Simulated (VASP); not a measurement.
These are r2SCAN meta-GGA, VASP's PBE PAW potentials (set 64) (plane waves; VASP) values and carry that method's errors. For the first row: Numerical set-up: 520 eV cut-off, 8×8×8 Γ-centred mesh, Gaussian smearing of 0.050 eV, potentials Li_sv Se.

| system | energy (eV/atom) |
|---|---|
| Li2Se (antifluorite) | -7.8117 |
| Li atom | -0.7711 |
| Se atom | -11.7856 |

Atoms are spin-polarised in a large box without symmetry, with the spin fixed by Hund's rule, and may not be in the lowest state of each functional; no zero-point energy is added.

Q: What is the cohesive energy per atom of Li₂Se?

A: The references average (2×(-0.7711) + 1×(-11.7856))/3 = -4.4426 eV, so the cohesive energy is -4.4426 − (-7.8117) = 3.369 eV/atom.
